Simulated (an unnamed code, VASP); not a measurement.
**C ((9,0) C nanotube): VASP beside the unnamed code**

Aim: how closely do two programs agree when they are given the same cell, functional and k mesh? Of the first pair: The structure shown is the start of the unnamed-code relaxation below; VASP solves that cell, so the two are compared at the walk's first step.

Main program and level: unnamed code; plane waves, with VASP 6.6.1 beside it; PBE.

### Step 1. Starting point

The cell holds 36 atoms: 36 C. Cell: a = 13.846 Å, b = 13.739 Å, c = 4.260 Å, α = 90.0°, β = 90.0°, γ = 90.0°. Vacuum lies along a and b. The structure's axis is c.

### Step 2. The unnamed code: relaxation, PBE

The unnamed code runs on its default PAW (the set named soft_2) files.

The two programs are compared at the cell with which this relaxation starts, whose forces are those of its first step.

File input.yaml:

```yaml
crystal:
  lattice:
    - [13.846, 0.0, 0.0]
    - [0.0, 13.739, 0.0]
    - [0.0, 0.0, 4.26]
  atoms:
    - { symbol: C, position: [0.260902961, 0.587699512, 0.0] }
    - { symbol: C, position: [0.260902961, 0.412296046, 0.0] }
    - { symbol: C, position: [0.37277884, 0.722066362, 0.0] }
    - { symbol: C, position: [0.37277884, 0.277929196, 0.0] }
    - { symbol: C, position: [0.544182632, 0.752524854, 0.0] }
    - { symbol: C, position: [0.544182632, 0.247470704, 0.0] }
    - { symbol: C, position: [0.694912597, 0.664823121, 0.0] }
    - { symbol: C, position: [0.694912597, 0.335172437, 0.0] }
    - { symbol: C, position: [0.754440509, 0.499997779, 0.0] }
    - { symbol: C, position: [0.260902961, 0.587699512, 0.333333333] }
    - { symbol: C, position: [0.260902961, 0.412296046, 0.333333333] }
    - { symbol: C, position: [0.37277884, 0.722066362, 0.333333333] }
    - { symbol: C, position: [0.37277884, 0.277929196, 0.333333333] }
    - { symbol: C, position: [0.544182632, 0.752524854, 0.333333333] }
    - { symbol: C, position: [0.544182632, 0.247470704, 0.333333333] }
    - { symbol: C, position: [0.694912597, 0.664823121, 0.333333333] }
    - { symbol: C, position: [0.694912597, 0.335172437, 0.333333333] }
    - { symbol: C, position: [0.754440509, 0.499997779, 0.333333333] }
    - { symbol: C, position: [0.245558284, 0.499997779, 0.5] }
    - { symbol: C, position: [0.305086196, 0.664823121, 0.5] }
    - { symbol: C, position: [0.305086196, 0.335172437, 0.5] }
    - { symbol: C, position: [0.455816161, 0.752524854, 0.5] }
    - { symbol: C, position: [0.455816161, 0.247470704, 0.5] }
    - { symbol: C, position: [0.627219953, 0.722066362, 0.5] }
    - { symbol: C, position: [0.627219953, 0.277929196, 0.5] }
    - { symbol: C, position: [0.739095832, 0.587699512, 0.5] }
    - { symbol: C, position: [0.739095832, 0.412296046, 0.5] }
    - { symbol: C, position: [0.245558284, 0.499997779, 0.833333333] }
    - { symbol: C, position: [0.305086196, 0.664823121, 0.833333333] }
    - { symbol: C, position: [0.305086196, 0.335172437, 0.833333333] }
    - { symbol: C, position: [0.455816161, 0.752524854, 0.833333333] }
    - { symbol: C, position: [0.455816161, 0.247470704, 0.833333333] }
    - { symbol: C, position: [0.627219953, 0.722066362, 0.833333333] }
    - { symbol: C, position: [0.627219953, 0.277929196, 0.833333333] }
    - { symbol: C, position: [0.739095832, 0.587699512, 0.833333333] }
    - { symbol: C, position: [0.739095832, 0.412296046, 0.833333333] }
kpoints:
  mp_grid: { grid: [1, 1, 19] }
scf:
  occupations: { method: fermi_dirac, width: 0.05 }
hamiltonian:
  xc: pbe
relax:
  cell: { fix: [a, b, alpha, beta, gamma] }
  max_steps: 60
```

Run with:

```
$ dft run input.yaml --threads 4 --pin off --max-ram 16384MiB --backend cpu --events-out ev --progress --plain --runs-dir out
```

Numbers of over 12 decimals in the logs are rounded to 6 here.

What it wrote:

```text
Engine: dft, aarch64-unknown-linux-gnu
Pseudopotentials: kind: paw
Pseudopotential: C, paw, valence charge 4, recommended cutoff 420 eV (normal), C.paw
Functional definition: PBE
  parameter kappa = 0.804
  parameter beta = 0.066725
  exchange = pbe_x(kappa = kappa, mu = beta*pi^2/3)
  correlation = pbe_c(beta = beta)
Crystal: 36 atoms, lattice volume = 810.381 Å³
Basis set: ecut = 420 eV, 15797 PW (Γ), exchange–correlation on 192×192×60 points (8 copies of the dense FFT grid, shifted against one another)
Bands: 108, of which v1, the nominal top of the filled ones, is band 72 counted from 1 (71 counted from 0)
Symmetry: 8 space group operations
Space group: Pmma (ITA 51), of the structure as read, at distance tolerance 9.3e-5 Å
k-points: 10 of 19
Non-local potential: C, projectors of the file, l = 0: 2, l = 1: 2, l = 2: 1
PAW form: soft (Blöchl's): semilocal exchange-correlation on the pseudo side does not see the compensation charge
PAW one-centre angular grid: C, 110 points (default); XC on 64 Gauss nodes
Initial density: superposition of atomic densities (neutral atoms: chi_scale 0, normalization atom), corrected by the library's trained network
Initial wavefunctions: pseudopotential atomic-orbital guess
Functional: x = pbe(κ = 0.804, μ = 0.219515), c = pbe(β = 0.066725)
SCF iter   1: F=—  HF=-9027.955872 eV  |F-HF|=—  |Δ(HF+E_count)|=         —  Δρ=2.79e-3  dr2=5.04e-2  ethr=1.77e-3  ⟨swp⟩=12.9  Hψ=7457  notcnv=0  defer=137
preconditioner: auto → LDOS  [metal: Δε(μ)=0.089 eV  Ē_g=14.337 eV  σ=0.050 eV  W_gap=0.42  n_scr=126 (ndim 8)  ℏωp=15.7 eV  f_vac=0.579  D(μ)=1.73/eV (n_scr^D=4)  β→1.0]
SCF iter   2: F=—  HF=-9028.001858 eV  |F-HF|=—  |Δ(HF+E_count)|=   4.60e-2  Δρ=1.08e-3  dr2=4.78e-2  ethr=3.50e-5  ⟨swp⟩=3.9  Hψ=2614  notcnv=0  defer=265
SCF iter   3: F=—  HF=-9027.988623 eV  |F-HF|=—  |Δ(HF+E_count)|=   1.32e-2  Δρ=4.90e-4  dr2=6.23e-3  ethr=3.32e-5  ⟨swp⟩=2.3  Hψ=1447  notcnv=0  defer=265
SCF iter   4: F=—  HF=-9027.988231 eV  |F-HF|=—  |Δ(HF+E_count)|=   3.91e-4  Δρ=1.05e-4  dr2=2.62e-4  ethr=4.33e-6  ⟨swp⟩=2.3  Hψ=1336  notcnv=0  defer=265
SCF iter   5: F=—  HF=-9027.988226 eV  |F-HF|=—  |Δ(HF+E_count)|=   4.92e-6  Δρ=1.72e-5  dr2=6.39e-6  ethr=1.82e-7  ⟨swp⟩=2.0  Hψ=1527  notcnv=0  defer=265
SCF iter   6: F=—  HF=-9027.988378 eV  |F-HF|=—  |Δ(HF+E_count)|=   1.52e-4  Δρ=2.25e-6  dr2=9.53e-8  ethr=6.94e-11  ⟨swp⟩=4.0  Hψ=4590  notcnv=0
SCF iter   7: F=-9027.988378 eV  HF=-9027.988378 eV  |F-HF|=2.22e-9  |Δ(HF+E_count)|=   1.20e-8  Δρ=6.02e-7  dr2=3.66e-9  ethr=6.62e-11  ⟨swp⟩=3.0  Hψ=3196  notcnv=0
SCF 1 converged in 7 iterations: F = -9027.988378 eV  dr2 = 3.66e-9
  greatest PAW one-centre occupation: 0.675 electrons in one spin orbital (limit 2), on the C atom at site 29 (counted from 0), in its partial waves of l = 0
relax step   1: F+E_penalty+E_count = -9027.98837818 eV  Δ(F+E_penalty+E_count) = +0.000e0 eV  max|allowed force component| = 2.558e-1 eV/Å  Δτ_max = 0.0000 Å  P = +2.563 GPa  Ω = 810.381 Å³  fix = [a, b, alpha, beta, gamma]  reactions: a +2.813, b +2.811 GPa  (7 SCF iters, dr2 threshold 1.00e-7 eV, accepted)
Crystal: 36 atoms, lattice volume = 811.692 Å³
Basis set: ecut = 420 eV, 15833 PW (Γ), exchange–correlation on 192×192×60 points (8 copies of the dense FFT grid, shifted against one another)
Initial density: handed on by an earlier stage of this run
Initial wavefunctions: those handed on with the density
iter 1 solved again at ethr=2.98e-4 eV; its pass at ethr=3.10e-3 eV (dr2=4.29e-1 eV) is discarded
SCF iter   1: F=—  HF=-9028.291116 eV  |F-HF|=—  |Δ(HF+E_count)|=         —  Δρ=7.67e-3  dr2=4.19e-1  ethr=2.98e-4  ⟨swp⟩=6.5  Hψ=4711  notcnv=0  defer=1
preconditioner: auto → LDOS  [metal: Δε(μ)=0.006 eV  Ē_g=14.119 eV  σ=0.050 eV  W_gap=0.03  n_scr=126 (ndim 8)  ℏωp=15.6 eV  f_vac=0.576  D(μ)=2.11/eV (n_scr^D=8)  β→1.0]
SCF iter   2: F=—  HF=-9028.350733 eV  |F-HF|=—  |Δ(HF+E_count)|=   5.96e-2  Δρ=4.75e-3  dr2=6.25e-1  ethr=2.91e-4  ⟨swp⟩=6.5  Hψ=3263  notcnv=0  defer=22
SCF iter   3: F=—  HF=-9028.167842 eV  |F-HF|=—  |Δ(HF+E_count)|=   1.83e-1  Δρ=6.73e-4  dr2=3.68e-3  ethr=2.91e-4  ⟨swp⟩=3.1  Hψ=1895  notcnv=0  defer=221
SCF iter   4: F=—  HF=-9028.166919 eV  |F-HF|=—  |Δ(HF+E_count)|=   9.23e-4  Δρ=1.00e-4  dr2=2.05e-5  ethr=2.56e-6  ⟨swp⟩=2.0  Hψ=1541  notcnv=0  defer=225
SCF iter   5: F=—  HF=-9028.167008 eV  |F-HF|=—  |Δ(HF+E_count)|=   8.86e-5  Δρ=7.76e-6  dr2=1.14e-6  ethr=2.50e-9  ⟨swp⟩=5.0  Hψ=3833  notcnv=0
SCF iter   6: F=-9028.167007 eV  HF=-9028.167007 eV  |F-HF|=3.44e-8  |Δ(HF+E_count)|=   1.35e-7  Δρ=1.93e-6  dr2=4.69e-8  ethr=7.93e-10  ⟨swp⟩=2.0  Hψ=3156  notcnv=0
SCF 2 converged in 6 iterations: F = -9028.167007 eV  dr2 = 4.69e-8
  greatest PAW one-centre occupation: 0.672 electrons in one spin orbital (limit 2), on the C atom at site 28 (counted from 0), in its partial waves of l = 0
[...]
Initial wavefunctions: pseudopotential atomic-orbital guess (no wavefunctions were taken with the density)
iter 1 solved again at ethr=4.25e-7 eV; its pass at ethr=3.10e-3 eV (dr2=6.13e-4 eV) is discarded
SCF iter   1: F=—  HF=-9028.199765 eV  |F-HF|=—  |Δ(HF+E_count)|=         —  Δρ=1.08e-5  dr2=1.25e-7  ethr=4.25e-7  ⟨swp⟩=11.4  Hψ=12377  notcnv=0  defer=13
[...]
basis re-selected at this cell: Δ(F+E_penalty+E_count) = -2.396e-3 eV, ΔP = +0.006 GPa vs the last step (what re-selecting the basis moved, of the pressure what is left beyond the Pulay correction that the steps carried, after the strain that the cell walked since its last selection, with what the two solves' SCF thresholds leave and, on support functions, any second-order correction that the steps lacked; it is no m [...]
SCF converged after 5 iterations
Free energy (F): -9028.199878 eV
Harris-Foulkes:  -9028.199878 eV  (|F-HF|=9.64e-11)
Internal energy: -9028.187668 eV  (E = F + TS)
E sigma→0 (E₀):  -9028.193773 eV
Entropy (-TS):   -0.012209 eV (-0.339 meV/atom)
Fermi energy:    0.219424 eV
--- Per-component energies (eV) ---
  E_band       = -1300.930168
  E_kinetic    = 3265.240221
  E_local      = -28673.157745  (includes V_loc(G=0)·N_el)
  E_nonlocal   = 981.157523
  E_hartree    = 12752.047357
  E_xc         = -1724.326551
  E_vxc        = -2134.498669  (∫ρ·V_xc dr)
  E_paw        = -3575.447509  (= ΣΔE_a)
  E_vpaw       = -243.766852  (= ΣTr[D̂ρ^β])
  E_aug_tail   = 0.000275  (compensation charges beyond the density's cutoff)
  E_ewald      = 7946.298759
  E_smearing   = -0.012209  (= −TS)
  E_closure    = -0.000000  (closes the sum)
  Σ components = -9028.199878   (vs F -9028.199878, Δ=0.00e0)
--- Forces (eV/Å), atoms counted from 1 ---
  atom   1  C      0.00060252    -0.00016312    -0.00710105
  atom   2  C      0.00060252     0.00016312    -0.00710105
  atom   3  C      0.00038723    -0.00059649    -0.00728397
  atom   4  C      0.00038723     0.00059649    -0.00728397
  atom   5  C      0.00000657    -0.00067068    -0.00721303
  atom   6  C      0.00000657     0.00067068    -0.00721303
  atom   7  C     -0.00054445    -0.00032015    -0.00727073
  atom   8  C     -0.00054445     0.00032015    -0.00727073
  atom   9  C     -0.00063419     0.00000000    -0.00746247
  atom  10  C      0.00060252    -0.00016312     0.00710105
  atom  11  C      0.00060252     0.00016312     0.00710105
  atom  12  C      0.00038723    -0.00059649     0.00728397
  atom  13  C      0.00038723     0.00059649     0.00728397
  atom  14  C      0.00000657    -0.00067068     0.00721303
  atom  15  C      0.00000657     0.00067068     0.00721303
  atom  16  C     -0.00054445    -0.00032015     0.00727073
  atom  17  C     -0.00054445     0.00032015     0.00727073
  atom  18  C     -0.00063419     0.00000000     0.00746247
  atom  19  C      0.00063419     0.00000000    -0.00746247
  atom  20  C      0.00054445    -0.00032015    -0.00727073
  atom  21  C      0.00054445     0.00032015    -0.00727073
  atom  22  C     -0.00000657    -0.00067068    -0.00721303
  atom  23  C     -0.00000657     0.00067068    -0.00721303
  atom  24  C     -0.00038723    -0.00059649    -0.00728397
[...]
atom  29  C      0.00054445    -0.00032015     0.00727073
  atom  30  C      0.00054445     0.00032015     0.00727073
  atom  31  C     -0.00000657    -0.00067068     0.00721303
  atom  32  C     -0.00000657     0.00067068     0.00721303
  atom  33  C     -0.00038723    -0.00059649     0.00728397
  atom  34  C     -0.00038723     0.00059649     0.00728397
  atom  35  C     -0.00060252    -0.00016312     0.00710105
  atom  36  C     -0.00060252     0.00016312     0.00710105
  max |Σ_I F_I| component: 1.21e-17 eV/Å
--- Stress (GPa, compression-positive) ---
       -0.007510       0.000000       0.000000
        0.000000      -0.011853       0.000000
        0.000000       0.000000      -0.009338
  P = ⅓ Tr σ = -0.0096 GPa (-0.096 kbar)
--- Relaxed structure (4 steps of the walk, 4 accepted, 1 SCFs on fresh bases) ---
  F+E_penalty+E_count = -9028.19987772 eV   max|allowed force component| = 7.462e-3 eV/Å   (the final SCF, on the basis selected at the relaxed cell)
  cell:  # Å, volume = 812.2443 Å³
    - [13.846, 0.0, 0.0]
    - [0.0, 13.739, 0.0]
    - [0.0, 0.0, 4.269797]
  atoms:
    - { symbol: C, position: [0.257645, 0.588898, 0.000475171] }
    - { symbol: C, position: [0.257645, 0.411098, 0.000475171] }
    - { symbol: C, position: [0.371040, 0.725107, 0.0004827] }
    - { symbol: C, position: [0.371040, 0.274889, 0.0004827] }
    - { symbol: C, position: [0.544785, 0.755978, 0.000474985] }
    - { symbol: C, position: [0.544785, 0.244017, 0.000474985] }
    - { symbol: C, position: [0.697569, 0.667072, 0.000475923] }
    - { symbol: C, position: [0.697569, 0.332923, 0.000475923] }
    - { symbol: C, position: [0.757912, 0.499997779, 0.000483588] }
    - { symbol: C, position: [0.257645, 0.588898, 0.332858] }
    - { symbol: C, position: [0.257645, 0.411098, 0.332858] }
    - { symbol: C, position: [0.371040, 0.725107, 0.332851] }
    - { symbol: C, position: [0.371040, 0.274889, 0.332851] }
    - { symbol: C, position: [0.544785, 0.755978, 0.332858] }
    - { symbol: C, position: [0.544785, 0.244017, 0.332858] }
    - { symbol: C, position: [0.697569, 0.667072, 0.332857] }
    - { symbol: C, position: [0.697569, 0.332923, 0.332857] }
    - { symbol: C, position: [0.757912, 0.499997779, 0.332850] }
    - { symbol: C, position: [0.242087, 0.499997779, 0.500484] }
    - { symbol: C, position: [0.302430, 0.667072, 0.500476] }
    - { symbol: C, position: [0.302430, 0.332923, 0.500476] }
    - { symbol: C, position: [0.455214, 0.755978, 0.500475] }
    - { symbol: C, position: [0.455214, 0.244017, 0.500475] }
    - { symbol: C, position: [0.628958, 0.725107, 0.500483] }
[...]
- { symbol: C, position: [0.302430, 0.667072, 0.832857] }
    - { symbol: C, position: [0.302430, 0.332923, 0.832857] }
    - { symbol: C, position: [0.455214, 0.755978, 0.832858] }
    - { symbol: C, position: [0.455214, 0.244017, 0.832858] }
    - { symbol: C, position: [0.628958, 0.725107, 0.832851] }
    - { symbol: C, position: [0.628958, 0.274889, 0.832851] }
    - { symbol: C, position: [0.742354, 0.588898, 0.832858] }
    - { symbol: C, position: [0.742354, 0.411098, 0.832858] }
```

Wall time 96 s (4 threads of Arm Neoverse V1, shared host); peak memory 2.5 GiB.

### Step 3. VASP: single point, PBE, start cell, pair 1

The same cell, functional, mesh and smearing now go to VASP, with its own data sets.

Lines of VASP's logs that name or quote its potential files are left out.

File INCAR:

```
SYSTEM = C
PREC = Accurate
ENCUT = 520
EDIFF = 1E-06
NELM = 120
ISMEAR = -1
SIGMA = 0.05
LREAL = Auto
ALGO = Normal
GGA = PE
NBANDS = 100
LORBIT = 11
LWAVE = .FALSE.
LCHARG = .FALSE.
ISIF = 2
LASPH = .TRUE.
GGA_COMPAT = .FALSE.
EFERMI = MIDGAP
KPAR = 4
```

File POSCAR:

```
C
1.0
   13.8460000000      0.0000000000      0.0000000000
    0.0000000000     13.7390000000      0.0000000000
    0.0000000000      0.0000000000      4.2600000000
C
36
Direct
    0.2609029323      0.5876995415      0.0000000000
    0.2609029323      0.4122960186      0.0000000000
    0.3727788531      0.7220663804      0.0000000000
    0.3727788531      0.2779291797      0.0000000000
    0.5441826520      0.7525248562      0.0000000000
    0.5441826520      0.2474707038      0.0000000000
    0.6949126101      0.6648231312      0.0000000000
    0.6949126101      0.3351724289      0.0000000000
    0.7544404882      0.4999977436      0.0000000000
    0.2609029323      0.5876995415      0.3333333333
    0.2609029323      0.4122960186      0.3333333333
    0.3727788531      0.7220663804      0.3333333333
    0.3727788531      0.2779291797      0.3333333333
    0.5441826520      0.7525248562      0.3333333333
    0.5441826520      0.2474707038      0.3333333333
    0.6949126101      0.6648231312      0.3333333333
    0.6949126101      0.3351724289      0.3333333333
    0.7544404882      0.4999977436      0.3333333333
    0.2455582840      0.4999977436      0.5000000000
    0.3050861621      0.6648231312      0.5000000000
    0.3050861621      0.3351724289      0.5000000000
    0.4558161924      0.7525248562      0.5000000000
    0.4558161924      0.2474707038      0.5000000000
    0.6272199191      0.7220663804      0.5000000000
    0.6272199191      0.2779291797      0.5000000000
    0.7390958400      0.5876995415      0.5000000000
    0.7390958400      0.4122960186      0.5000000000
    0.2455582840      0.4999977436      0.8333333333
    0.3050861621      0.6648231312      0.8333333333
    0.3050861621      0.3351724289      0.8333333333
    0.4558161924      0.7525248562      0.8333333333
    0.4558161924      0.2474707038      0.8333333333
    0.6272199191      0.7220663804      0.8333333333
    0.6272199191      0.2779291797      0.8333333333
    0.7390958400      0.5876995415      0.8333333333
    0.7390958400      0.4122960186      0.8333333333
```

File KPOINTS:

```
Automatic mesh
0
Gamma
1 1 19
0 0 0
```

Potentials, in the order of the species: C (PBE family, release 64).

Run with:

```
$ mpirun -np 4 vasp_std
```

What it wrote:

```text
[banner, memory and clock lines left out]
running    4 mpi-ranks, on    1 nodes
[...]
LDA part: xc-table for (Slater+PW92), standard interpolation
 POSCAR, INCAR and KPOINTS ok, starting setup
[...]
entering main loop
       N       E                     dE             d eps       ncg     rms          rms(c)
DAV:   1     0.109476423757E+04    0.10948E+04   -0.62207E+04  2056   0.119E+03
DAV:   2    -0.190069192574E+03   -0.12848E+04   -0.12252E+04  2840   0.288E+02
DAV:   3    -0.345502510646E+03   -0.15543E+03   -0.15409E+03  2440   0.102E+02
DAV:   4    -0.350003138839E+03   -0.45006E+01   -0.44817E+01  2600   0.205E+01
[...]
DAV:  19    -0.326168416526E+03   -0.23372E-05   -0.15037E-07  1548   0.123E-03    0.102E-03
DAV:  20    -0.326168418440E+03   -0.19139E-05   -0.16894E-07  1460   0.101E-03    0.260E-04
DAV:  21    -0.326168418843E+03   -0.40358E-06   -0.39961E-08  1296   0.485E-04
   1 F= -.32616842E+03 E0= -.32616218E+03  d E =-.124698E-01
```

Hardware: 4 MPI ranks of AMD EPYC 7R43 (Zen 3), shared host.

Parts of OUTCAR (step 3):

```text
  Total       14.8991156     14.8955683     11.7947709      0.0000000     -0.0000000      0.0000000
  in kB       29.4565595     29.4495464     23.3190602      0.0000000     -0.0000000      0.0000000
  external PRESSURE =      27.4083887 kB  Pullay stress =       0.0000000 kB

 POSITION                                       TOTAL-FORCE (eV/Angst)
 -----------------------------------------------------------------------------------
      3.61246      8.07440      0.00000        -0.226259      0.081726      0.259741
      3.61246      5.66453      0.00000        -0.226259     -0.081726      0.259741
      5.16150      9.92047      0.00000        -0.120425      0.206194      0.257045
      5.16150      3.81847      0.00000        -0.120425     -0.206194      0.257045
      7.53475     10.33894      0.00000         0.042941      0.232109      0.257956
      7.53475      3.40000      0.00000         0.042941     -0.232109      0.257956
      9.62176      9.13400      0.00000         0.183783      0.154582      0.257922
      9.62176      4.60493      0.00000         0.183783     -0.154582      0.257922
     10.44598      6.86947      0.00000         0.238922      0.000000      0.258271
      3.61246      8.07440      1.42000        -0.226259      0.081726     -0.259741
      3.61246      5.66453      1.42000        -0.226259     -0.081726     -0.259741
      5.16150      9.92047      1.42000        -0.120425      0.206194     -0.257045
      5.16150      3.81847      1.42000        -0.120425     -0.206194     -0.257045
      7.53475     10.33894      1.42000         0.042941      0.232109     -0.257956
[...]
-----------------------------------------------------------------------------------
    total drift:                                0.146349      0.528544      0.000134

  FREE ENERGIE OF THE ION-ELECTRON SYSTEM (eV)
  ---------------------------------------------------
  free  energy   TOTEN  =      -326.1684188431 eV

  energy  without entropy=     -326.1559489988  energy(sigma->0) =     -326.16218392

[... 3 further parts left out ...]
[key lines of the parts left out:]
E-fermi :  -0.6335
```

The gap is read on the k-mesh alone, so it is an upper bound where the band edges lie off the mesh. The gap is under twice the smearing width, so the edge states are partly filled and the run can't tell a small gap from a semimetal.

### Step 4. Comparison

Known differences besides the potentials themselves: the cutoff is 420 eV in the unnamed code and 520 eV in VASP (PREC = Accurate, projectors in real space). Total energies have different zeros and are not compared.

Forces on 7 of the 36 atoms, those with the largest forces and the largest differences (eV/Å; atoms numbered as in POSCAR):

```tsv
atom	unnamed code x, y, z	VASP x, y, z
C1	-0.211, 0.078, 0.254	-0.226, 0.082, 0.260
C2	-0.211, -0.078, 0.254	-0.226, -0.082, 0.260
C10	-0.211, 0.078, -0.254	-0.226, 0.082, -0.260
C11	-0.211, -0.078, -0.254	-0.226, -0.082, -0.260
C26	0.211, 0.078, 0.254	0.226, 0.082, 0.260
C27	0.211, -0.078, 0.254	0.226, -0.082, 0.260
C35	0.211, 0.078, -0.254	0.226, 0.082, -0.260
```

The forces differ by 8.4 meV/Å r.m.s., which is 4.2 % of the r.m.s. force of 0.203 eV/Å (both taken over all components).

### Step 5. The unnamed code: relaxation, PBE

This run makes the geometry at which the two programs are then compared. The cell compared in this pair holds 812.24 Å³, against 810.38 Å³ for the pair before.

The structure compared here is the end of the unnamed-code relaxation.

This is the run of step 2 again, met here at its other cell.

(Part 1 of 2 ends here.)

[Lines on the potential files, build, host, timing and source positions are cut from VASP's logs without a mark.]

[Logs are printed without paths, hosts, clocks, repeated set-up lines and the standing remarks that a program may print on its own settings, such as how far it seeks lower states.]

[Hosts, paths, dates, database ids (printed as entryN), source tags and the programs' standing remarks are cut or masked in the printed files.]

[VASP runs that did not converge can be left out without a line of their own.]
